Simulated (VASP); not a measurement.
Calculation: r2SCAN meta-GGA, VASP's PBE PAW potentials (set 64) (plane waves; VASP).

Gaps are without spin-orbit coupling.

Q: Order these relaxed crystals by band gap, smallest first: CdSe, F-43m (216); Ga2O3, C2/m (12); SiO2, Pbcn (60); Li2Se, Fm-3m (225).

A: CdSe, F-43m (216) (1.04 eV), Ga2O3, C2/m (12) (2.92 eV), Li2Se, Fm-3m (225) (3.45 eV), SiO2, Pbcn (60) (6.73 eV)
